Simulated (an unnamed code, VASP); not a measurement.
## RbIr3: VASP beside the unnamed code

Contents of INCAR:

```
  ALGO = Normal
  EDIFF = 1E-7
  EDIFFG = -0.04
  ENCUT = 600
  GGA = PE
  IBRION = 2
  ISIF = 3
  ISMEAR = 0
  LASPH = T
  LCHARG = F
  LREAL = F
  LWAVE = F
  NELM = 100
  NSW = 90
  PREC = Accurate
  SIGMA = 0.1
```

Contents of KPOINTS:

```
k-points
0
Gamma
  4 4 4
```

The input POSCAR:

```
RbIr3
1.0
    4.4583737800      0.0000000000      0.0000000000
    0.0000000000      4.4583737800      0.0000000000
    0.0000000000      0.0000000000      4.4583737800
Rb Ir
1 3
Direct
    0.5000000000      0.5000000000      0.5000000000
    0.5000000000      0.0000000000      0.0000000000
    0.0000000000      0.5000000000      0.0000000000
    0.0000000000      0.0000000000      0.5000000000
```

Input for the unnamed code:

```yaml
crystal:
  lattice:
    - [4.45837378, 0.0, 0.0]
    - [0.0, 4.45837378, 0.0]
    - [0.0, 0.0, 4.45837378]
  atoms:
    - { symbol: Rb, position: [0.5, 0.5, 0.5] }
    - { symbol: Ir, position: [0.5, 0.0, 0.0] }
    - { symbol: Ir, position: [0.0, 0.5, 0.0] }
    - { symbol: Ir, position: [0.0, 0.0, 0.5] }
basis:
  ecutwfc: 420
kpoints:
  mp_grid: { grid: [4, 4, 4] }
hamiltonian:
  xc: pbe
scf:
  occupations: { method: gaussian, width: 0.1 }
  lower_state_search: "off"
output:
  forces: true
  stress: true
  eigenvalues: true
relax:
  adjacent_minimum: "off"
  f_tol: 0.04
  max_steps: 70
  cell: { stress_tol: 0.4 }
```

Alike in both runs: task relaxation of cell and atoms; functional PBE; k mesh 4 × 4 × 4; occupations gaussian, width 0.1 eV; no spin polarisation.

|  | VASP | unnamed code |
| --- | --- | --- |
| version | VASP 6.6.1 | unnamed code |
| potentials or method | VASP PAW PBE potentials, release 64 (Rb_sv, Ir) | scalar-relativistic, plane waves, PAW |
| plane-wave cutoff (eV) | 600 | 420 |
| valence electrons in the cell | 36 | 60 |

VASP gave:

- gap on the k mesh at the Fermi level, each at its own relaxed structure (eV): none
- relaxed volume (Å³/atom): 18.01
- relaxed cell length with the largest relative difference (Å): 4.161
- energy change over the relaxation (meV/atom): -262

Task: What did the unnamed code give for the same quantities?

Result: gap on the k mesh at the Fermi level, each at its own relaxed structure (eV): none; relaxed volume (Å³/atom): 17.92; relaxed cell length with the largest relative difference (Å): 4.154; energy change over the relaxation (meV/atom): -273.

A gap of «none» marks a metal or a gap that the smearing closes. The two sets of potentials don't hold the same shells in valence.

Caveats: the volume moved by over 15 %. Spin-orbit coupling is left out, which matters for the levels of Ir.

How long it took:

- unnamed code: 3.8 s of wall time on 1 thread of an AMD EPYC 9R45 (Zen 5), started by `dft run input.yaml --threads 1 --pin off --max-ram 2048MiB --backend cpu --events-out ev --progress --plain --runs-dir out`.

Each time is that of a single run on a host shared with other jobs, which can slow it. The unnamed code's time covers its whole relaxation, of 6 steps. The unnamed code was a development build.
